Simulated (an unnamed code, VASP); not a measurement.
# Ta16HC: VASP beside the unnamed code, part 2 of 3

Wanted: the spread between two codes on one cell, functional and k mesh. Of the first pair: The structure shown is the start of the unnamed-code relaxation below; VASP solves that cell, so the two are compared at the walk's first step.

VASP 6.6.1 and the unnamed code.

So far: Starting point; the unnamed code: relaxation, PBE.

## (3) VASP: single point, PBE, start cell, pair 1

Level of this step: PBE; plane waves and PAW (H, C, Ta_pv) (VASP).

The same cell, functional, mesh and smearing now go to VASP, with its own data sets.

Lines of VASP's logs that name or quote its potential files are left out.

Contents of INCAR:

```
SYSTEM = Ta16HC
PREC = Accurate
ENCUT = 520
EDIFF = 1E-06
NELM = 120
ISMEAR = -1
SIGMA = 0.05
LREAL = .FALSE.
ALGO = Normal
GGA = PE
NBANDS = 112
LASPH = .TRUE.
LORBIT = 11
LWAVE = .FALSE.
LCHARG = .FALSE.
ISIF = 2
LDIPOL = .TRUE.
IDIPOL = 3
DIPOL = 0.5 0.5 0.48
LVHAR = .TRUE.
GGA_COMPAT = .FALSE.
NELMDL = -8
KPAR = 4
```

Contents of POSCAR:

```
Ta16HC
1.0
    6.6200000000      0.0000000000      0.0000000000
    3.3100000000      4.6810468915      0.0000000000
    0.0000000000      0.0000000000     24.1215703372
H C Ta
1 1 16
Direct
    0.2501001511      0.0000000000      0.6890749552
    0.2525586103      0.0000000000      0.6434726174
    0.0000000000      0.0000000000      0.6020159466
    0.5000000000      0.0000000000      0.6020159466
    0.0000000000      0.5000000000      0.6020159466
    0.5000000000      0.5000000000      0.6020159466
    0.7500000000      0.5000000000      0.5049856552
    0.2500000000      0.5000000000      0.5049856552
    0.7500000000      0.0000000000      0.5049856552
    0.2500000000      0.0000000000      0.5049856552
    0.0000000000      0.0000000000      0.4079553222
    0.5000000000      0.0000000000      0.4079553222
    0.0000000000      0.5000000000      0.4079553222
    0.5000000000      0.5000000000      0.4079553222
    0.7500000000      0.5000000000      0.3109250308
    0.2500000000      0.5000000000      0.3109250308
    0.7500000000      0.0000000000      0.3109250308
    0.2500000000      0.0000000000      0.3109250308
```

Contents of KPOINTS:

```
Automatic mesh
0
Gamma
6 6 1
0 0 0
```

The projector-augmented-wave data sets are H, C and Ta_pv (PBE family, release 64).

Run with:

```bash
> mpirun -np 4 vasp_std
```

Numbers of over 12 decimals in the logs are rounded to 6 here.

The log of the run:

```text
[banner, memory and clock lines left out]
running    4 mpi-ranks, on    1 nodes
 distrk:  each k-point on    1 cores,    4 groups
 distr:  one band on    1 cores,    1 groups

 POSCAR found type information on POSCAR H C Ta
 POSCAR found :  3 types and      18 ions
|                                                                             |
|               ----> ADVICE to this user running VASP <----                  |
|                                                                             |
|     You have a (more or less) 'large supercell' and for larger cells it     |
|     might be more efficient to use real-space projection operators.         |
|     Therefore, try LREAL= Auto in the INCAR file.                           |
|     Mind: For very accurate calculation, you might also keep the            |
|     reciprocal projection scheme (i.e. LREAL=.FALSE.).                      |
|                                                                             |

 LDA part: xc-table for (Slater+PW92), standard interpolation
 POSCAR, INCAR and KPOINTS ok, starting setup
 FFT: planning ... GRIDC
 FFT: planning ... GRID_SOFT
 FFT: planning ... GRID
 WAVECAR not read
 entering main loop
       N       E                     dE             d eps       ncg     rms          rms(c)
DAV:   1     0.165425022375E+04    0.16543E+04   -0.10032E+05  3648   0.144E+03
DAV:   2    -0.119704954530E+03   -0.17740E+04   -0.17358E+04  3344   0.398E+02
DAV:   3    -0.206131847520E+03   -0.86427E+02   -0.82252E+02  3712   0.743E+01
DAV:   4    -0.210650717916E+03   -0.45189E+01   -0.44356E+01  3736   0.145E+01
DAV:   5    -0.210859309618E+03   -0.20859E+00   -0.20741E+00  3920   0.269E+00
DAV:   6    -0.210867027853E+03   -0.77182E-02   -0.76915E-02  3832   0.492E-01
DAV:   7    -0.210867497871E+03   -0.47002E-03   -0.46932E-03  3928   0.102E-01
DAV:   8    -0.210867523811E+03   -0.25939E-04   -0.25914E-04  3672   0.211E-02    0.544E+01
DAV:   9    -0.253997792167E+03   -0.43130E+02   -0.29822E+02  4248   0.588E+01    0.360E+01
DAV:  10    -0.424000255847E+03   -0.17000E+03   -0.29266E+03  4368   0.793E+01    0.500E+01
DAV:  11    -0.219717683806E+03    0.20428E+03   -0.89767E+02  3952   0.529E+01    0.310E+01
DAV:  12    -0.197617281410E+03    0.22100E+02   -0.20282E+02  3944   0.264E+01    0.139E+01
DAV:  13    -0.193073081778E+03    0.45442E+01   -0.54760E+01  3984   0.131E+01    0.659E+00
DAV:  14    -0.193717328454E+03   -0.64425E+00   -0.84286E+00  3736   0.748E+00    0.549E+00
[...]
DAV:  33    -0.192579067854E+03   -0.95790E-04   -0.98201E-06  2720   0.476E-03    0.388E-03
DAV:  34    -0.192579111445E+03   -0.43591E-04   -0.43920E-06  2696   0.434E-03    0.186E-03
DAV:  35    -0.192579128914E+03   -0.17469E-04   -0.11223E-06  2368   0.217E-03    0.181E-03
DAV:  36    -0.192579136618E+03   -0.77040E-05   -0.39984E-07  2168   0.141E-03    0.137E-03
DAV:  37    -0.192579142104E+03   -0.54852E-05   -0.51642E-07  2232   0.121E-03    0.852E-04
DAV:  38    -0.192579144642E+03   -0.25381E-05   -0.16171E-07  2016   0.910E-04    0.612E-04
DAV:  39    -0.192579146650E+03   -0.20084E-05   -0.20943E-07  2072   0.760E-04    0.333E-04
DAV:  40    -0.192579147414E+03   -0.76400E-06   -0.94285E-08  1904   0.512E-04
   1 F= -.19257915E+03 E0= -.19247237E+03  d E =-.213560E+00
```

From OUTCAR (step 3):

```text
ion  position               nearest neighbor table
   1  0.250  0.000  0.689-   2 1.10
   2  0.253  0.000  0.643-   1 1.10   4 1.92   3 1.95   5 2.55   6 2.55
   3  0.000  0.000  0.602-   2 1.95   9 2.87  10 2.87   5 2.87   5 2.87   6 2.87   6 2.87   8 3.31
                             7 3.31   4 3.31   4 3.31
   4  0.500  0.000  0.602-   2 1.92   9 2.87  10 2.87   6 2.87   5 2.87   6 2.87   5 2.87   7 3.31
                             8 3.31   3 3.31   3 3.31
   5  0.000  0.500  0.602-   2 2.55   8 2.87   7 2.87   3 2.87   3 2.87   4 2.87   4 2.87  10 3.31
                             9 3.31   6 3.31   6 3.31
   6  0.500  0.500  0.602-   2 2.55   7 2.87   8 2.87   4 2.87   3 2.87   4 2.87   3 2.87   9 3.31
                            10 3.31   5 3.31   5 3.31
   7  0.750  0.500  0.505-   5 2.87   6 2.87   9 2.87   9 2.87  10 2.87  10 2.87  14 2.87  13 2.87
                             3 3.31   4 3.31   8 3.31   8 3.31  12 3.31  11 3.31
   8  0.250  0.500  0.505-   5 2.87   6 2.87  10 2.87   9 2.87  10 2.87   9 2.87  14 2.87  13 2.87
                             4 3.31   3 3.31   7 3.31   7 3.31  11 3.31  12 3.31
   9  0.750  0.000  0.505-   3 2.87   4 2.87   7 2.87   7 2.87   8 2.87   8 2.87  12 2.87  11 2.87
                             5 3.31   6 3.31  10 3.31  10 3.31  14 3.31  13 3.31
  10  0.250  0.000  0.505-   3 2.87   4 2.87   8 2.87   7 2.87   8 2.87   7 2.87  12 2.87  11 2.87
                             6 3.31   5 3.31   9 3.31   9 3.31  13 3.31  14 3.31
  11  0.000  0.000  0.408-  17 2.87  18 2.87  13 2.87  13 2.87  14 2.87  14 2.87   9 2.87  10 2.87
                            16 3.31  15 3.31  12 3.31  12 3.31   8 3.31   7 3.31
  12  0.500  0.000  0.408-  17 2.87  18 2.87  14 2.87  13 2.87  14 2.87  13 2.87   9 2.87  10 2.87
                            15 3.31  16 3.31  11 3.31  11 3.31   7 3.31   8 3.31
  13  0.000  0.500  0.408-  15 2.87  16 2.87  11 2.87  11 2.87  12 2.87  12 2.87   7 2.87   8 2.87
                            18 3.31  17 3.31  14 3.31  14 3.31  10 3.31   9 3.31
  14  0.500  0.500  0.408-  15 2.87  16 2.87  12 2.87  11 2.87  12 2.87  11 2.87   7 2.87   8 2.87
                            17 3.31  18 3.31  13 3.31  13 3.31   9 3.31  10 3.31
  15  0.750  0.500  0.311-  13 2.87  14 2.87  17 2.87  17 2.87  18 2.87  18 2.87  11 3.31  12 3.31
                            16 3.31  16 3.31
  16  0.250  0.500  0.311-  13 2.87  14 2.87  18 2.87  17 2.87  18 2.87  17 2.87  12 3.31  11 3.31
                            15 3.31  15 3.31
  17  0.750  0.000  0.311-  11 2.87  12 2.87  15 2.87  15 2.87  16 2.87  16 2.87  13 3.31  14 3.31
                            18 3.31  18 3.31
  18  0.250  0.000  0.311-  11 2.87  12 2.87  16 2.87  15 2.87  16 2.87  15 2.87  14 3.31  13 3.31
                            17 3.31  17 3.31

  LATTYP: Found a base centered orthorhombic cell.
 ALAT       =     6.6200000000
 B/A-ratio  =     1.4142135624
 C/A-ratio  =     3.6437417428

 Subroutine GETGRP returns: Found  2 space group operations
 (whereof  2 operations were pure point group operations)

The static configuration has the point symmetry C_1h.

 Found     13 irreducible k-points:

   k-points           NKPTS =     13   k-points in BZ     NKDIM =     13   number of bands    NBANDS=    112

   dimension x,y,z NGX =    50 NGY =   48 NGZ =  180
   dimension x,y,z NGXF=   100 NGYF=   96 NGZF=  360

   ENCUT  =  520.0 eV  38.22 Ry    6.18 a.u.  12.31 10.66 44.85*2*pi/ulx,y,z

   NELECT =     181.0000    total number of electrons

 k-points in reciprocal lattice and weights: Automatic mesh
   0.00000000  0.00000000  0.00000000       0.028
   0.16666667  0.00000000  0.00000000       0.111
   0.33333333  0.00000000  0.00000000       0.111
   0.50000000  0.00000000  0.00000000       0.056
   0.00000000  0.16666667  0.00000000       0.056
   0.33333333  0.16666667  0.00000000       0.056
   0.50000000  0.16666667  0.00000000       0.111
  -0.33333333  0.16666667  0.00000000       0.111
  -0.16666667  0.16666667  0.00000000       0.111
   0.00000000  0.33333333  0.00000000       0.056
  -0.33333333  0.33333333  0.00000000       0.056
  -0.16666667  0.33333333  0.00000000       0.111
   0.00000000  0.50000000  0.00000000       0.028

 dipolmoment           0.000000      0.000000     -0.112652 electrons x Angstroem

 average (electrostatic) potential at core
       1 -38.6495       2 -54.3507       3 -42.3795       4 -42.3505       5 -42.9135
       6 -42.9135       7 -42.3607       8 -42.3607       9 -42.3871      10 -42.3189
      11 -42.3784      12 -42.3793      13 -42.3477      14 -42.3477      15 -42.7944
      16 -42.7944      17 -42.8014      18 -42.7901

 E-fermi :  -0.3393

 k-point     1 :       0.0000    0.0000    0.0000
  band No.  band energies     occupation
    ...
     82      -0.7218      1.99905
     83      -0.7106      1.99881
     84      -0.4907      1.90757
     85      -0.4568      1.82590
     86      -0.3734      1.32778
     87      -0.2356      0.22337
     88      -0.0984      0.01604
     89      -0.0795      0.01102
     90       0.0227      0.00143
     91       0.0839      0.00042
    ...

 k-point     2 :       0.1667    0.0000    0.0000
  band No.  band energies     occupation
    ...
     83      -0.7980      1.99979
     84      -0.7125      1.99885
     85      -0.6825      1.99791
     86      -0.4992      1.92155
     87      -0.3758      1.34979
     88      -0.2633      0.35900
     89      -0.2275      0.19310
     90      -0.1100      0.02016
     91      -0.0333      0.00438
     92      -0.0155      0.00307
    ...

 k-point     3 :       0.3333    0.0000    0.0000
  band No.  band energies     occupation
    ...
     90      -0.4519      1.80948
     91      -0.3977      1.52543
     92      -0.3557      1.16226
     93      -0.3340      0.94681
     94      -0.2951      0.58471
     95      -0.2749      0.43240
     96      -0.1015      0.01706
     97       0.5412      0.00000
     98       0.6072      0.00000
     99       0.8242      0.00000
    ...

  Total        0.7183376    -11.2225604     -1.0637727      0.0000000      0.0000000     -0.5020917
  in kB        1.5396877    -24.0544801     -2.2800947      0.0000000      0.0000000     -1.0761853
  external PRESSURE =      -8.2649624 kB  Pullay stress =       0.0000000 kB

  energy-cutoff  :      520.00
  volume of cell :      747.49
      direct lattice vectors                 reciprocal lattice vectors
     6.620000000  0.000000000  0.000000000     0.151057402 -0.106813713  0.000000000
     3.310000000  4.681046892  0.000000000     0.000000000  0.213627426  0.000000000
     0.000000000  0.000000000 24.121570337     0.000000000  0.000000000  0.041456671

 POSITION                                       TOTAL-FORCE (eV/Angst)
 -----------------------------------------------------------------------------------
      1.65566      0.00000     16.62157        -0.014559      0.000000      0.541821
      1.67194      0.00000     15.52157        -0.504663      0.000000      3.757661
      0.00000      0.00000     14.52157        -2.656247      0.000000     -2.004243
      3.31000      0.00000     14.52157         3.148060      0.000000     -2.337115
      1.65500      2.34052     14.52157         0.020701     -0.704799     -0.277144
      4.96500      2.34052     14.52157         0.020701      0.704799     -0.277144
      6.62000      2.34052     12.18105        -0.005146     -0.000028      0.300006
      3.31000      2.34052     12.18105        -0.005146      0.000028      0.300006
      4.96500      0.00000     12.18105         0.007257      0.000000      0.126369
      1.65500      0.00000     12.18105        -0.011250      0.000000     -0.338648
      0.00000      0.00000      9.84052        -0.000329      0.000000     -0.409574
      3.31000      0.00000      9.84052         0.003162      0.000000     -0.400650
      1.65500      2.34052      9.84052        -0.001005      0.063766     -0.335107
      4.96500      2.34052      9.84052        -0.001005     -0.063766     -0.335107
      6.62000      2.34052      7.50000         0.000720      0.001470      0.435251
      3.31000      2.34052      7.50000         0.000720     -0.001470      0.435251
      4.96500      0.00000      7.50000         0.001184      0.000000      0.319558
      1.65500      0.00000      7.50000        -0.003153      0.000000      0.498806
 -----------------------------------------------------------------------------------
    total drift:                                0.000055     -0.000005     -0.001332

  FREE ENERGIE OF THE ION-ELECTRON SYSTEM (eV)
  ---------------------------------------------------
  free  energy   TOTEN  =      -192.5791474140 eV

  energy  without entropy=     -192.3655872897  energy(sigma->0) =     -192.47236735

 vacuum level on the upper side and lower side of the slab         3.801         4.458

 total charge
# of ion       s       p       d       tot
------------------------------------------
    1        0.602   0.048   0.000   0.651
    2        0.898   1.678   0.000   2.575
    3        0.385   6.177   2.484   9.046
    4        0.389   6.183   2.500   9.072
    5        0.365   6.115   2.327   8.807
    6        0.365   6.115   2.327   8.807
    7        0.366   6.179   2.356   8.902
    8        0.366   6.179   2.356   8.902
    9        0.369   6.178   2.351   8.898
   10        0.367   6.174   2.375   8.916
   11        0.369   6.174   2.360   8.904
   12        0.369   6.174   2.360   8.903
   13        0.368   6.176   2.361   8.905
   14        0.368   6.176   2.361   8.905
   15        0.375   6.087   2.360   8.822
   16        0.375   6.087   2.360   8.822
   17        0.374   6.088   2.360   8.822
   18        0.375   6.086   2.363   8.824
--------------------------------------------------
tot          7.446 100.076  37.962 145.483

[... 3 further parts left out ...]
```

## (4) Differences

Known differences besides the potentials themselves: the data sets hold 213 valence electrons in the unnamed code (on its default PAW (the set named soft_2) files) and 181 in VASP; the cutoff is 420 eV in the unnamed code and 520 eV in VASP. Total energies have different zeros and are not compared.

Forces on 7 of the 18 atoms, those with the largest forces and the largest differences (eV/Å; atoms numbered as in POSCAR):

| atom | unnamed code x, y, z | VASP x, y, z |
| --- | --- | --- |
| H1 | -0.014, 0.000, 0.524 | -0.015, 0.000, 0.542 |
| C2 | -0.496, 0.000, 3.707 | -0.505, 0.000, 3.758 |
| Ta3 | -2.612, 0.000, -1.982 | -2.656, 0.000, -2.004 |
| Ta4 | 3.095, 0.000, -2.310 | 3.148, 0.000, -2.337 |
| Ta5 | 0.021, -0.713, -0.276 | 0.021, -0.705, -0.277 |
| Ta6 | 0.021, 0.713, -0.276 | 0.021, 0.705, -0.277 |
| Ta18 | -0.003, 0.000, 0.501 | -0.003, 0.000, 0.499 |

The forces differ by 13 meV/Å r.m.s., which is 1.5 % of the r.m.s. force of 0.901 eV/Å (both taken over all components). Where the cell holds vacuum, a pressure given here is an average over it and none of the material.

## (5) the unnamed code: relaxation, PBE

This run makes the geometry at which the two programs are then compared.

The structure compared here is the end of the unnamed-code relaxation.

This is the run of step 2 again, met here at its other cell.

(Continued in part 3 of 3.)

[Lines on the potential files, build, host, timing and source positions are cut from VASP's logs without a mark.]

[Logs are printed without paths, hosts, clocks, repeated set-up lines and the standing remarks that a program may print on its own settings, such as how far it seeks lower states.]

[Hosts, paths, dates, database ids (printed as entryN), source tags and the programs' standing remarks are cut or masked in the printed files.]

[VASP runs that did not converge can be left out without a line of their own.]
